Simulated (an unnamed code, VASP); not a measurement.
## CaGe2As4WCl2 (1T-CaCl2 under WGe2As4, AC) in two plane-wave programs

One calculation is typed for both programs; each brings its own data sets. How far apart do they land? Of the first pair: The structure shown is the start of the unnamed-code relaxation below; VASP solves that cell, so the two are compared at the walk's first step.

Program: the unnamed code. Level of theory: plane waves, with VASP 6.6.1 beside it; PBE with D3(BJ). Results are calculated unless marked as measured.

### 1. The structure

The cell holds 10 atoms: 2 Cl, 1 Ca, 4 As, 2 Ge and 1 W. Cell: a = 3.746 Å, b = 3.746 Å, c = 62.376 Å, α = 90.0°, β = 90.0°, γ = 120.0°. Vacuum lies along c.

Coordinates:

```cif
data_structure
_symmetry_space_group_name_H-M 'P 1'
_symmetry_Int_Tables_number 1
_cell_length_a 3.7462
_cell_length_b 3.7462
_cell_length_c 62.3758
_cell_angle_alpha 90.000
_cell_angle_beta 90.000
_cell_angle_gamma 120.000
_cell_volume 758.11
loop_
_atom_site_label
_atom_site_type_symbol
_atom_site_fract_x
_atom_site_fract_y
_atom_site_fract_z
_atom_site_occupancy
Cl1 Cl 0.66667 0.33333 0.37434 1
Cl2 Cl 0.33333 0.66667 0.42640 1
Ca3 Ca 0.00000 0.00000 0.40037 1
As4 As 0.66667 0.33333 0.47530 1
As5 As 0.00000 0.00000 0.52633 1
As6 As 0.00000 0.00000 0.57463 1
As7 As 0.66667 0.33333 0.62566 1
Ge8 Ge 0.00000 0.00000 0.48914 1
Ge9 Ge 0.00000 0.00000 0.61182 1
W10 W 0.66667 0.33333 0.55048 1
```

### 2. The unnamed code: relaxation, PBE with D3(BJ)

The unnamed code runs on its default PAW (the set named soft_2) files.

The two programs are compared at the cell with which this relaxation starts, whose forces are those of its first step.

input.yaml

```yaml
crystal:
  lattice:
    - [3.746226, 0.0, 0.0]
    - [-1.873113, 3.2443268843, 0.0]
    - [0.0, 0.0, 62.3757859674]
  atoms:
    - { symbol: Cl, position: [0.6666666667, 0.3333333333, 0.3743439804] }
    - { symbol: Ca, position: [0.0, 0.0, 0.4003742268] }
    - { symbol: Cl, position: [0.3333333333, 0.6666666667, 0.4264044733] }
    - { symbol: As, position: [0.6666666667, 0.3333333333, 0.4753016527] }
    - { symbol: Ge, position: [0.0, 0.0, 0.4891371281] }
    - { symbol: As, position: [0.0, 0.0, 0.5263310482] }
    - { symbol: W, position: [0.6666666667, 0.3333333333, 0.5504788362] }
    - { symbol: As, position: [0.0, 0.0, 0.5746266242] }
    - { symbol: Ge, position: [0.0, 0.0, 0.6118205443] }
    - { symbol: As, position: [0.6666666667, 0.3333333333, 0.6256560196] }
  periodic: [true, true, false]
kpoints:
  mp_grid: { grid: [12, 12, 1] }
hamiltonian:
  xc: pbe
  dispersion: d3bj
scf:
  occupations: { method: fermi_dirac, width: 0.05 }
  convergence: { dr2_threshold: 1.0e-09 }
relax:
  f_tol: 0.004
  max_steps: 90
  cell: {}
output:
  write_potential: true
  write_density: true
  volumetric_format: npy
```

Run with:

```sh
$ dft run input.yaml --threads 4 --pin off --max-ram 12288MiB --backend cpu --events-out ev --progress --plain --runs-dir out
```

Numbers of over 12 decimals in the logs are rounded to 6 here.

The log of the run:

```text
Warning: relax.cell: scf.convergence.dr2_threshold = 1e-9 eV is looser than the 1.51688447503e-10 eV advised for a relaxation that steers and ends on the stress (1e-10 eV for each atom of the cell: 10, times the square of relax.cell.stress_2d_tol = 0.05 N/m over 25.7 Å (the atoms' height at the walk's start and 5 Å past either face), 1.947e-2 GPa, over a crystal's default 0.05). What an SCF threshold leaves in a stress goes as its square root, and in the free energy as the threshold itself, and one threshold admits the most on a small cell: [figures from the program's tests cut] Set scf.convergence.dr2_threshold to 1.51688447503e-10 eV or tighter. [rest of the remark cut]
Engine: dft, x86_64-unknown-linux-gnu
Pseudopotentials: kind: paw
Pseudopotential: Cl, paw, valence charge 7, recommended cutoff 420 eV (normal), Cl.paw
Pseudopotential: Ca, paw, valence charge 10, recommended cutoff 420 eV (normal), Ca.paw
Pseudopotential: As, paw, valence charge 15, recommended cutoff 420 eV (normal), As.paw
Pseudopotential: Ge, paw, valence charge 14, recommended cutoff 420 eV (normal), Ge.paw
Pseudopotential: W, paw, valence charge 14, recommended cutoff 420 eV (normal), W.paw
Functional definition: PBE
  parameter kappa = 0.804
  parameter beta = 0.066725
  exchange = pbe_x(kappa = kappa, mu = beta*pi^2/3)
  correlation = pbe_c(beta = beta)
Crystal: 10 atoms, lattice volume = 758.114 Å³
Basis set: ecut = 420 eV, 14849 PW (Γ), exchange–correlation on 54×54×864 points (8 copies of the dense FFT grid, shifted against one another)
Bands: 76, of which v1, the nominal top of the filled ones, is band 63 counted from 1 (62 counted from 0)
Symmetry: 6 space group operations
Space group: P3m1 (ITA 156), of the structure as read, at distance tolerance 9.1e-5 Å
k-points: 19 of 144 (time reversal used)
Non-local potential: Cl, projectors of the file, l = 0: 2, l = 1: 2, l = 2: 2
Non-local potential: Ca, projectors of the file, l = 0: 3, l = 1: 2, l = 2: 2
Non-local potential: As, projectors of the file, l = 0: 2, l = 1: 2, l = 2: 3, l = 3: 1
Non-local potential: Ge, projectors of the file, l = 0: 2, l = 1: 2, l = 2: 3, l = 3: 1
Non-local potential: W, projectors of the file, l = 0: 3, l = 1: 2, l = 2: 2, l = 3: 1
PAW form: soft (Blöchl's): semilocal exchange-correlation on the pseudo side does not see the compensation charge
PAW one-centre angular grid: Cl, 110 points (default); XC on 64 Gauss nodes
PAW one-centre angular grid: Ca, 110 points (default); XC on 64 Gauss nodes
PAW one-centre angular grid: As, 590 points (default); XC on 64 Gauss nodes
PAW one-centre angular grid: Ge, 590 points (default); XC on 64 Gauss nodes
PAW one-centre angular grid: W, 590 points (default); XC on 64 Gauss nodes
Initial density: superposition of atomic densities (neutral atoms: chi_scale 0, normalization atom), corrected by the library's trained network
Initial wavefunctions: pseudopotential atomic-orbital guess
Functional: x = pbe(κ = 0.804, μ = 0.219515), c = pbe(β = 0.066725)
SCF iter   1: F=—  HF=-42384.023617 eV  |F-HF|=—  |Δ(HF+E_count)|=         —  Δρ=2.96e-3  dr2=9.14e-1  ethr=1.77e-3  ⟨swp⟩=18.2  Hψ=9863  notcnv=0  defer=35
preconditioner: auto → LDOS  [insulator: Δε(μ)=0.347 eV  Ē_g=9.099 eV  σ=0.050 eV  W_gap=0.93  n_scr=106 (ndim 8)  ℏωp=9.5 eV  f_vac=0.696  D(μ)=0.07/eV (n_scr^D=2)  ε∞_Penn≈2.1  β→1.0]
SCF iter   2: F=—  HF=-42385.842924 eV  |F-HF|=—  |Δ(HF+E_count)|=    1.82e0  Δρ=2.13e-2  dr2=1.67e2  ethr=7.26e-4  ⟨swp⟩=8.5  Hψ=3625  notcnv=0  defer=87  recentre
SCF iter   3: F=—  HF=-42383.995327 eV  |F-HF|=—  |Δ(HF+E_count)|=    1.85e0  Δρ=2.22e-3  dr2=6.09e-1  ethr=7.26e-4  ⟨swp⟩=5.0  Hψ=2807  notcnv=0  defer=71
SCF iter   4: F=—  HF=-42383.961888 eV  |F-HF|=—  |Δ(HF+E_count)|=   3.34e-2  Δρ=1.37e-3  dr2=2.51e-1  ethr=4.83e-4  ⟨swp⟩=2.7  Hψ=2161  notcnv=0  defer=99
SCF iter   5: F=—  HF=-42383.944322 eV  |F-HF|=—  |Δ(HF+E_count)|=   1.76e-2  Δρ=6.02e-4  dr2=8.84e-2  ethr=1.99e-4  ⟨swp⟩=3.0  Hψ=2128  notcnv=0  defer=97
SCF iter   6: F=—  HF=-42383.939694 eV  |F-HF|=—  |Δ(HF+E_count)|=   4.63e-3  Δρ=3.81e-4  dr2=6.35e-2  ethr=7.02e-5  ⟨swp⟩=1.9  Hψ=1588  notcnv=0  defer=95
SCF iter   7: F=—  HF=-42383.937347 eV  |F-HF|=—  |Δ(HF+E_count)|=   2.35e-3  Δρ=3.66e-4  dr2=4.90e-2  ethr=5.04e-5  ⟨swp⟩=1.8  Hψ=1631  notcnv=0  defer=95
[...]
eigensolver tolerance schedule: the retry pair's looser diagonalisation over-reported the residual by 18436.82 of it (diagonalisation noise at an unbounded share of the residual, at the tolerance the schedule requests for it); recorded, not acted on — ethr = c·dr2/N_el stays at c = 1.0e-1
preconditioner: auto → LDOS  [insulator: Δε(μ)=0.421 eV  Ē_g=9.028 eV  σ=0.050 eV  W_gap=0.97  n_scr=106 (ndim 8)  ℏωp=9.6 eV  f_vac=0.685  D(μ)=0.04/eV (n_scr^D=2)  ε∞_Penn≈2.1  β→1.0]
SCF iter   2: F=—  HF=-42384.954646 eV  |F-HF|=—  |Δ(HF+E_count)|=   1.69e-4  Δρ=1.17e-5  dr2=1.57e-6  ethr=3.10e-10  ⟨swp⟩=6.4  Hψ=5885  notcnv=0  defer=1
SCF iter   3: F=—  HF=-42384.954646 eV  |F-HF|=—  |Δ(HF+E_count)|=   5.15e-7  Δρ=4.91e-6  dr2=5.51e-7  ethr=3.10e-10  ⟨swp⟩=3.5  Hψ=2931  notcnv=0  defer=1
SCF iter   4: F=—  HF=-42384.954646 eV  |F-HF|=—  |Δ(HF+E_count)|=   8.40e-8  Δρ=1.49e-6  dr2=3.51e-8  ethr=3.10e-10  ⟨swp⟩=3.0  Hψ=2209  notcnv=0  defer=1
SCF iter   5: F=—  HF=-42384.954646 eV  |F-HF|=—  |Δ(HF+E_count)|=   3.40e-9  Δρ=6.33e-7  dr2=1.88e-8  ethr=2.78e-11  ⟨swp⟩=3.1  Hψ=2646  notcnv=0  defer=1
SCF iter   6: F=—  HF=-42384.954646 eV  |F-HF|=—  |Δ(HF+E_count)|=   1.47e-9  Δρ=3.00e-7  dr2=4.73e-9  ethr=1.50e-11  ⟨swp⟩=2.4  Hψ=1790  notcnv=0  defer=1
SCF iter   7: F=-42384.954646 eV  HF=-42384.954646 eV  |F-HF|=8.00e-11  |Δ(HF+E_count)|=  2.18e-10  Δρ=1.47e-7  dr2=7.15e-10  ethr=1.00e-12  ⟨swp⟩=17.5  Hψ=11310  notcnv=0
SCF 9 converged in 7 iterations: F = -42384.954646 eV  dr2 = 7.15e-10
relax step   9: F+E_penalty+E_count = -42384.95464575 eV  Δ(F+E_penalty+E_count) = +6.487e-4 eV  max|allowed force component| = 6.393e-4 eV/Å  Δτ_max = 0.0000 Å  P = -0.005 N/m  Ω = 740.790 Å³  fix = [c, alpha, beta]  reactions: c -0.000 N/m  stress off target by 4.79e-3 N/m on what of the cell is left free  SCF on the basis re-selected at this cell (its energy is not comparable with the rows above)  (7 SCF iters)
basis re-selected at this cell: Δ(F+E_penalty+E_count) = +6.487e-4 eV, ΔP = -0.004 N/m vs the last step (what re-selecting the basis moved, of the pressure what is left beyond the Pulay correction that the steps carried, after the strain that the cell walked since its last selection, with what the two solves' SCF thresholds leave and, on support functions, any second-order correction that the steps lacked; it is no measure of the basis error at this ecutwfc). The dense FFT grid was sized anew with the basis: this SCF ran on 25×25×432 points, the steps before it on 27×27×432, so part of this shift can come from that change (see relax.cell in the input reference). [rest of the remark cut]
SCF converged after 7 iterations
Free energy (F): -42384.954646 eV
Harris-Foulkes:  -42384.954646 eV  (|F-HF|=8.00e-11)
Internal energy: -42384.953999 eV  (E = F + TS)
E sigma→0 (E₀):  -42384.954322 eV
Entropy (-TS):   -0.000647 eV (-0.065 meV/atom)
Fermi energy:    -4.545545 eV
--- Per-component energies (eV) ---
  E_band       = -3398.511928
  E_kinetic    = 1688.107616
  E_local      = -1207473.690436  (includes V_loc(G=0)·N_el)
  E_nonlocal   = -1721.489404
  E_hartree    = 602546.536852
  E_xc         = -1087.455776
  E_vxc        = -1101.624850  (∫ρ·V_xc dr)
  E_paw        = -22121.339123  (= ΣΔE_a)
  E_vpaw       = 117.102696  (= ΣTr[D̂ρ^β])
  E_aug_tail   = 0.000681  (compensation charges beyond the density's cutoff)
  E_ewald      = 585787.496686
  E_disp       = -3.121096  (pairwise vdW)
  E_smearing   = -0.000647  (= −TS)
  E_closure    = 0.000000  (closes the sum)
  Σ components = -42384.954646   (vs F -42384.954646, Δ=0.00e0)
--- Forces (eV/Å), atoms counted from 1 ---
  atom   1  Cl     0.00000000     0.00000000    -0.00024017
  atom   2  Ca     0.00000000    -0.00000000    -0.00056039
  atom   3  Cl     0.00000000    -0.00000000     0.00051832
  atom   4  As    -0.00000000    -0.00000000     0.00063970
  atom   5  Ge     0.00000000    -0.00000000    -0.00040455
  atom   6  As     0.00000000    -0.00000000    -0.00029736
  atom   7  W      0.00000000    -0.00000000     0.00005958
  atom   8  As     0.00000000    -0.00000000     0.00018493
  atom   9  Ge    -0.00000000    -0.00000000    -0.00000079
  atom  10  As    -0.00000000    -0.00000000     0.00010461
  max |Σ_I F_I| component: 3.88e-6 eV/Å
--- 2D stress c σ (N/m, compression-positive) ---
       -0.004786       0.000000       0.000000
        0.000000      -0.004786      -0.000000
        0.000000      -0.000000      -0.000000
  P = ½ c Tr σ = -0.0048 N/m
--- Band table (eV; the first three rows and the last of 19) ---
  k-point 0: bands = [... 59 lower, -5.2268, -5.1666, -5.1666, -4.7705, -3.0358, -2.9894, -2.0244, -2.0168, ... 9 higher]
  k-point 1: bands = [... 59 lower, -5.5421, -5.4145, -5.3472, -4.7752, -2.6046, -2.5408, -2.1126, -2.0071, ... 9 higher]
  k-point 2: bands = [... 59 lower, -5.8320, -5.7518, -5.6217, -4.9823, -2.8596, -2.8064, -2.2766, -2.1602, ... 9 higher]
  k-point 18: bands = [... 59 lower, -7.3323, -6.5348, -5.8042, -4.9156, -4.3493, -3.9821, -2.9352, -2.7583, ... 9 higher]
  the weakly bound empty levels are not read free of the cell's end (no_gap_told)
--- Relaxed structure (8 steps of the walk, 8 accepted, 1 SCFs on fresh bases) ---
  F+E_penalty+E_count = -42384.95464575 eV   max|allowed force component| = 6.393e-4 eV/Å   (the final SCF, on the basis selected at the relaxed cell)
  cell:  # Å, volume = 740.7896 Å³
    - [3.703174, 0, 0]
    - [-1.851587, 3.207043, 0]
    - [0, 0, 62.3757859674]
  atoms:
    - { symbol: Cl, position: [0.666667, 0.333333, 0.370318] }
    - { symbol: Ca, position: [-2.3794448189223552e-17, -1.0581462215120224e-17, 0.395905] }
    - { symbol: Cl, position: [0.333333, 0.666667, 0.421399] }
    - { symbol: As, position: [0.666667, 0.333333, 0.471625] }
    - { symbol: Ge, position: [-2.182181896266403e-17, -6.636203762001184e-18, 0.490213] }
    - { symbol: As, position: [-2.11710187396206e-17, -5.334603315914317e-18, 0.529236] }
    - { symbol: W, position: [0.666667, 0.333333, 0.552392] }
    - { symbol: As, position: [-2.1875822064881277e-17, -6.744209966435678e-18, 0.575550] }
    - { symbol: Ge, position: [-2.1217345083632115e-17, -5.427256003937349e-18, 0.614595] }
    - { symbol: As, position: [0.666667, 0.333333, 0.633242] }
```

Wall time 3.9 min (4 threads of Intel Xeon Platinum 8375C at 2.90GHz (Ice Lake), shared host); peak memory 2 GiB.

Reading the cycles: dr2 is the Hartree energy of the density residual (eV), the measure of convergence; HF is the Harris–Foulkes estimate of the energy, which meets the free energy F at convergence.

[end of part 1 of 2]

[Lines on the potential files, build, host, timing and source positions are cut from VASP's logs without a mark.]

[Logs are printed without paths, hosts, clocks, repeated set-up lines and the standing remarks that a program may print on its own settings, such as how far it seeks lower states.]

[Hosts, paths, dates, database ids (printed as entryN), source tags and the programs' standing remarks are cut or masked in the printed files.]

[VASP runs that did not converge can be left out without a line of their own.]
